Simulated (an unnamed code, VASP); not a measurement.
# TeWSe in two plane-wave programs, part 3 of 3

Wanted: the spread between two codes on one cell, functional and k mesh. The cell is taken from a series of runs on this material, whose earlier steps may have relaxed, scaled, displaced or heated it; both programs get it as it stands.

VASP 6.6.1 and the unnamed code.

So far: Starting point; the unnamed code: zone-centre phonons, PBEsol, pair 1; VASP: zone-centre phonons, PBEsol, pair 1; Comparison.

## (5) VASP: zone-centre phonons, PBEsol, pair 2

Level of this step: PBEsol, no spin polarisation; plane waves and PAW (W, Se, Te) (VASP).

Second derivatives magnify differences that forces hide, and they need a tight electronic threshold.

Contents of INCAR:

```
SYSTEM = TeWSe
PREC = Accurate
ENCUT = 600
EDIFF = 1E-08
NELM = 120
ISMEAR = 0
SIGMA = 0.01
LREAL = .FALSE.
ALGO = Normal
GGA = PS
NBANDS = 15
LASPH = .TRUE.
LORBIT = 11
LWAVE = .FALSE.
LCHARG = .FALSE.
ISIF = 2
IBRION = 8
GGA_COMPAT = .FALSE.
EFERMI = MIDGAP
NELMDL = -8
KPAR = 2
```

Contents of POSCAR:

```
TeWSe
1.0
    3.3813300381      0.0000000000      0.0000000000
   -1.6906650190      3.0747335971      0.0000000000
    0.0000000000      0.0000000000     30.4000000000
W Se Te
1 1 1
Direct
    0.3355643310      0.6711286620      0.3305481593
    0.6655080961      0.3310161923      0.3827523298
    0.6655942396      0.3311884792      0.2702521424
```

Contents of KPOINTS:

```
Automatic mesh
0
Gamma
9 9 1
0 0 0
```

Potentials, in the order of the species: W, Se and Te (PBE family, release 64).

Started as:

```console
$ mpirun -np 2 vasp_std
```

Numbers of over 12 decimals in the logs are rounded to 6 here.

Log:

```text
[banner, memory and clock lines left out]
running    2 mpi-ranks, on    1 nodes
[...]
[... a notice as in an earlier step ...]

 LDA part: xc-table for (Slater+PW92), standard interpolation
 POSCAR, INCAR and KPOINTS ok, starting setup
[...]
entering main loop
       N       E                     dE             d eps       ncg     rms          rms(c)
DAV:   1     0.130906826858E+03    0.13091E+03   -0.57309E+03   750   0.923E+02
DAV:   2    -0.656249060996E+01   -0.13747E+03   -0.12904E+03  1291   0.147E+02
DAV:   3    -0.225874287704E+02   -0.16025E+02   -0.15868E+02  1079   0.638E+01
DAV:   4    -0.229828152127E+02   -0.39539E+00   -0.39342E+00   970   0.129E+01
[...]
DAV:  30    -0.220296372874E+02   -0.10602E-06   -0.34492E-10   655   0.974E-05    0.444E-05
DAV:  31    -0.220296373043E+02   -0.16939E-07    0.56316E-10   746   0.472E-05    0.241E-05
DAV:  32    -0.220296373104E+02   -0.61152E-08    0.73038E-10   718   0.293E-05
   1 F= -.22029637E+02 E0= -.22029637E+02  d E =0.000000E+00
[...]
RMM:   7    -0.374568595397E-01    0.74388E-05   -0.93248E-08  1304   0.161E-03    0.518E-04
RMM:   8    -0.374567272708E-01    0.13227E-06   -0.43181E-10  1376   0.273E-04    0.393E-04
RMM:   9    -0.374567300643E-01   -0.27934E-08    0.43319E-09  1332   0.138E-04    0.656E-05
 first order change of Fermi-energy  -0.56647E-02
 force on displaced ion       3 direction 2 :  -0.000  -7.097  -0.524
 Linear response progress:
  Degree of freedom:   9/  9
       N       E                     dE             d eps       ncg     rms          rms(c)
RMM:   1    -0.888112283508E-01   -0.88811E-01    0.48581E-02  1803   0.109E+00
RMM:   2    -0.877870549257E-01    0.10242E-02   -0.23354E-03  1210   0.297E-01    0.210E-01
RMM:   3    -0.875973706270E-01    0.18968E-03   -0.49940E-04  1224   0.126E-01    0.181E-01
RMM:   4    -0.875689331478E-01    0.28437E-04   -0.18153E-04  1271   0.591E-02    0.824E-02
[...]
RMM:  16    -0.875888732811E-01    0.17193E-09   -0.15236E-07  1456   0.514E-05    0.936E-06
RMM:  17    -0.875889135817E-01   -0.40301E-07   -0.69546E-08  1441   0.396E-05    0.925E-06
RMM:  18    -0.875889235474E-01   -0.99657E-08   -0.70136E-08  1333   0.132E-05    0.525E-06
 first order change of Fermi-energy  -0.11961E+01
 force on displaced ion       3 direction 3 :  -0.000  -0.528 -13.890
 Linear response finished
```

OUTCAR, selected parts (step 5):

```text
  Total       -0.6421328     -3.2113503     -0.1341071     -0.0000000     -0.0019437     -0.0000000
  in kB       -3.2551184    -16.2790713     -0.6798198     -0.0000000     -0.0098533     -0.0000000
  external PRESSURE =      -6.7380032 kB  Pullay stress =       0.0000000 kB

 POSITION                                       TOTAL-FORCE (eV/Angst)
 -----------------------------------------------------------------------------------
      0.00000      2.06354     10.04866        -0.000000     -0.002033     -0.011169
      1.69067      1.01779     11.63567         0.000000      0.000496     -0.031598
      1.69067      1.01832      8.21567         0.000000      0.001537      0.042767
 -----------------------------------------------------------------------------------
    total drift:                                0.000000      0.000039     -0.000107

[... 1 part as in an earlier step ...]

[... 1 further part left out ...]
```

## (6) the unnamed code: zone-centre phonons, PBEsol, pair 2

The same cell, functional and mesh now go to the unnamed code, which takes its cutoff from its data sets.

The cell is taken from a series of runs on this material, whose earlier steps may have relaxed, scaled, displaced or heated it; both programs get it as it stands.

Contents of input.yaml:

```yaml
crystal:
  lattice:
    - [3.3813300381, 0.0, 0.0]
    - [-1.690665019, 3.0747335971, 0.0]
    - [0.0, 0.0, 30.4]
  atoms:
    - { symbol: W, position: [0.335564331, 0.671128662, 0.3305481593] }
    - { symbol: Se, position: [0.6655080961, 0.3310161923, 0.3827523298] }
    - { symbol: Te, position: [0.6655942396, 0.3311884792, 0.2702521424] }
  periodic: [true, true, false]
kpoints:
  mp_grid: { grid: [9, 9, 1] }
hamiltonian:
  xc: pbesol
  pseudopotentials: { kind: paw, paw: { folder: soft_1 }, xc_functional: pbe }
scf:
  occupations: { method: fixed }
output:
  eigenvalues: true
phonons:
  method: dfpt
```

Started as:

```console
$ dft run input.yaml --threads 4 --pin off --max-ram 16384MiB --backend cpu --events-out ev --progress --plain --runs-dir out
```

Log:

```text
[...]
Crystal: 3 atoms, lattice volume = 316.059 Å³
Basis set: ecut = 420 eV, 6147 PW (Γ), exchange–correlation on 48×48×432 points (8 copies of the dense FFT grid, shifted against one another)
Bands: 28, of which v1, the nominal top of the filled ones, is band 23 counted from 1 (22 counted from 0)
Symmetry: 2 space group operations
k-points: 25 of 81 (time reversal used)
[...]
k-point 24: bands = [... 19 lower, -8.2305, -7.5284, -6.4252, -5.6788, -3.4360, -2.6081, -2.4365, -0.8664, ... 1 higher]
  ° read free of the cell's end (the report's vacuum.weakly_bound_levels)
[...]
ASR residual: 9.930e-5 → 0.000e0 eV/Å²; symmetrization residual: 7.002e-5 eV/Å²
  ASR residual per site (eV/Å²): 9.93e-5 4.75e-5 8.93e-5
  Γ frequencies (cm⁻¹): 0.00 0.00 0.00 137.01 139.94 201.16 218.04 224.24 275.82
[...]
[key lines of the parts left out:]
SCF converged after 14 iterations
Free energy (F): -22584.198888 eV
Fermi energy:    -5.074263 eV
```

Run time: 75 s. Hardware: 4 threads of Arm Neoverse V1, shared host; peak memory 1.2 GiB.

## (7) Comparison

What differs besides the data sets and the points named for the pairs above, as far as they apply: the data sets hold 46 valence electrons in the unnamed code (on its PAW soft_1 files) and 18 in VASP. Total energies have different zeros and are not compared.

The two programs side by side:

```tsv
quantity	unnamed code	VASP	difference
optical mode 1 (cm⁻¹)	137.0	136.9	+0.08 %
optical mode 2 (cm⁻¹)	139.9	139.8	+0.10 %
optical mode 3 (cm⁻¹)	201.2	202.3	-0.55 %
optical mode 4 (cm⁻¹)	218.0	218.2	-0.06 %
optical mode 5 (cm⁻¹)	224.2	224.4	-0.07 %
optical mode 6 (cm⁻¹)	275.8	276.3	-0.16 %
```

Modes are paired by rising frequency, not by their patterns, so a pair may set unlike modes beside each other; they are those without the splitting of longitudinal modes. Where the cell holds vacuum, a pressure given here is an average over it and none of the material.

## (8) the unnamed code: zone-centre phonons, PBEsol, pair 3

Second derivatives magnify differences that forces hide, and they need a tight electronic threshold.

The cell is taken from a series of runs on this material, whose earlier steps may have relaxed, scaled, displaced or heated it; both programs get it as it stands.

input.yaml, the sections that differ from step 6:

```yaml
crystal:
  lattice:
    - [3.4827699393, 0.0, 0.0]
    - [-1.7413849696, 3.0161672429, 0.0]
    - [0.0, 0.0, 30.4]
  atoms:
    - { symbol: W, position: [0.3333333333, 0.6666666667, 0.3305326382] }
    - { symbol: Se, position: [0.6666666667, 0.3333333333, 0.3825702845] }
    - { symbol: Te, position: [0.6666666667, 0.3333333333, 0.2704497089] }
  periodic: [true, true, false]
# kpoints, hamiltonian, scf, output, phonons: as in step 6
```

Log:

```text
[...]
Crystal: 3 atoms, lattice volume = 319.340 Å³
Basis set: ecut = 420 eV, 6215 PW (Γ), exchange–correlation on 48×48×432 points (8 copies of the dense FFT grid, shifted against one another)
Bands: 28, of which v1, the nominal top of the filled ones, is band 23 counted from 1 (22 counted from 0)
Symmetry: 6 space group operations
k-points: 25 of 81 (irreducible under 2 space group operations, time reversal used)
[...]
k-point 24: bands = [... 19 lower, -8.1702, -7.6630, -6.4852, -5.5883, -3.3902, -3.0019, -2.3511, -0.9916, ... 1 higher]
  ° read free of the cell's end (the report's vacuum.weakly_bound_levels)
[...]
ASR residual: 4.016e-5 → 0.000e0 eV/Å²; symmetrization residual: 3.777e-5 eV/Å²
  ASR residual per site (eV/Å²): 4.02e-5 1.40e-5 2.55e-5
  Γ frequencies (cm⁻¹): 0.00 0.00 0.00 138.36 138.36 202.11 219.76 219.76 274.30
[...]
[key lines of the parts left out:]
SCF converged after 14 iterations
Free energy (F): -22584.208315 eV
Fermi energy:    -5.063191 eV
```

Elapsed: 52 s, on 4 threads of Arm Neoverse V1, shared host; peak memory 1.2 GiB.

## (9) VASP: zone-centre phonons, PBEsol, pair 3

The same cell, functional and mesh now go to VASP, with its own data sets.

INCAR is that of step 5.

Contents of POSCAR:

```
TeWSe
1.0
    3.4827699393      0.0000000000      0.0000000000
   -1.7413849696      3.0161672429      0.0000000000
    0.0000000000      0.0000000000     30.4000000000
W Se Te
1 1 1
Direct
    0.3333333333      0.6666666667      0.3305326382
    0.6666666666      0.3333333334      0.3825702845
    0.6666666666      0.3333333334      0.2704497089
```

KPOINTS is that of step 5.

Started as:

```console
$ mpirun -np 2 vasp_std
```

Log:

```text
[... set-up lines as in an earlier step ...]
 entering main loop
       N       E                     dE             d eps       ncg     rms          rms(c)
DAV:   1     0.132298720292E+03    0.13230E+03   -0.57063E+03   360   0.922E+02
DAV:   2    -0.595570510338E+01   -0.13825E+03   -0.12917E+03   622   0.146E+02
DAV:   3    -0.225791949060E+02   -0.16623E+02   -0.16453E+02   507   0.647E+01
DAV:   4    -0.230028226860E+02   -0.42363E+00   -0.42111E+00   473   0.133E+01
[...]
DAV:  30    -0.220380950802E+02   -0.74404E-07   -0.76525E-11   327   0.101E-04    0.373E-05
DAV:  31    -0.220380950911E+02   -0.10867E-07    0.66637E-10   355   0.476E-05    0.563E-05
DAV:  32    -0.220380950952E+02   -0.41719E-08    0.75327E-10   341   0.197E-05
   1 F= -.22038095E+02 E0= -.22038095E+02  d E =0.000000E+00
 Linear response reoptimize wavefunctions to high precision
DAV:   1    -0.220380950985E+02   -0.32978E-08    0.77194E-10   313   0.248E-05
DAV:   2    -0.220380950985E+02    0.51841E-10    0.78305E-10   376   0.108E-05
 Linear response DOF=           6
 Linear response progress:
[...]
RMM:   5    -0.369438053367E-01    0.19703E-05   -0.21453E-06  2188   0.638E-03    0.295E-03
RMM:   6    -0.369310573721E-01    0.12748E-04   -0.51897E-08  2074   0.293E-03    0.633E-04
RMM:   7    -0.369310483547E-01    0.90175E-08    0.71401E-08  2244   0.457E-04    0.564E-04
 first order change of Fermi-energy   0.79558E-04
 force on displaced ion       3 direction 1 :  -7.216  -0.000  -0.001
 Linear response progress:
  Degree of freedom:   6/  6
       N       E                     dE             d eps       ncg     rms          rms(c)
RMM:   1    -0.881175938074E-01   -0.88118E-01    0.48962E-02   843   0.108E+00
RMM:   2    -0.871794907944E-01    0.93810E-03   -0.23050E-03   577   0.292E-01    0.207E-01
RMM:   3    -0.869869074011E-01    0.19258E-03   -0.49147E-04   584   0.125E-01    0.179E-01
RMM:   4    -0.869551810726E-01    0.31726E-04   -0.17378E-04   605   0.579E-02    0.818E-02
[...]
RMM:  16    -0.869753627772E-01    0.20591E-08   -0.12884E-07   692   0.507E-05    0.885E-06
RMM:  17    -0.869754054242E-01   -0.42647E-07   -0.14488E-07   681   0.409E-05    0.933E-06
RMM:  18    -0.869754140241E-01   -0.86000E-08   -0.77168E-08   627   0.121E-05    0.544E-06
 first order change of Fermi-energy  -0.12260E+01
 force on displaced ion       3 direction 3 :   0.000  -0.000 -13.885
 Linear response finished
```

Parts of OUTCAR (step 9):

```text
  Total       -2.4146867     -2.4146867     -0.1367830     -0.0000000      0.0000000     -0.0000000
  in kB      -12.1148374    -12.1148374     -0.6862606     -0.0000000      0.0000000     -0.0000000
  external PRESSURE =      -8.3053118 kB  Pullay stress =       0.0000000 kB

 POSITION                                       TOTAL-FORCE (eV/Angst)
 -----------------------------------------------------------------------------------
     -0.00000      2.01078     10.04819         0.000000     -0.000000     -0.009643
      1.74138      1.00539     11.63014         0.000000     -0.000000     -0.033367
      1.74138      1.00539      8.22167        -0.000000      0.000000      0.043010
 -----------------------------------------------------------------------------------
    total drift:                                0.000000     -0.000000     -0.000237

[... 2 further parts left out ...]
```

## (10) Side by side

What differs besides the data sets and the points named for the pairs above, as far as they apply: the data sets hold 46 valence electrons in the unnamed code (on its PAW soft_1 files) and 18 in VASP. Total energies have different zeros and are not compared.

Both answers:

```tsv
quantity	unnamed code	VASP	difference
optical mode 1 to 2 (cm⁻¹)	138.4	138.3	+0.05 %
optical mode 3 (cm⁻¹)	202.1	203.3	-0.56 %
optical mode 4 to 5 (cm⁻¹)	219.8	219.9	-0.05 %
optical mode 6 (cm⁻¹)	274.3	274.7	-0.16 %
```

Modes are paired by rising frequency, not by their patterns, so a pair may set unlike modes beside each other; they are those without the splitting of longitudinal modes. Where the cell holds vacuum, a pressure given here is an average over it and none of the material.

## (11) Results

```yaml
r_m_s_difference_of_the_optical_zone_centre_modes_each_program_s_sorted_by_frequency_zone_centre_phonons_pbesol_pair_1: 0.51 cm⁻¹
difference_in_optical_mode_3_zone_centre_phonons_pbesol_pair_1: -0.6 %
r_m_s_difference_of_the_optical_zone_centre_modes_each_program_s_sorted_by_frequency_zone_centre_phonons_pbesol_pair_2: 0.50 cm⁻¹
difference_in_optical_mode_3_zone_centre_phonons_pbesol_pair_2: -0.5 %
r_m_s_difference_of_the_optical_zone_centre_modes_each_program_s_sorted_by_frequency_zone_centre_phonons_pbesol_pair_3: 0.51 cm⁻¹
difference_in_optical_mode_3_zone_centre_phonons_pbesol_pair_3: -0.6 %
```

The r.m.s. difference of the optical zone-centre modes, each program's sorted by frequency is 0.51 cm⁻¹ (zone-centre phonons, PBEsol, pair 1). The data sets hold unlike numbers of valence electrons (46 in the unnamed code and 18 in VASP), so part of the differences may come from the potentials. Among the rows given in per cent, the largest difference of the zone-centre phonons, PBEsol, pair 1 pair is in optical mode 3, -0.6 %. Among the rows given in per cent, the largest difference of the zone-centre phonons, PBEsol, pair 2 pair is in optical mode 3, -0.5 %. Among the rows given in per cent, the largest difference of the zone-centre phonons, PBEsol, pair 3 pair is in optical mode 3, -0.6 %. How closely two codes agree says nothing of how well the functional describes the real material.

[Lines on the potential files, build, host, timing and source positions are cut from VASP's logs without a mark.]

[Logs are printed without paths, hosts, clocks, repeated set-up lines and the standing remarks that a program may print on its own settings, such as how far it seeks lower states.]

[Hosts, paths, dates, database ids (printed as entryN), source tags and the programs' standing remarks are cut or masked in the printed files.]

[VASP runs that did not converge can be left out without a line of their own.]
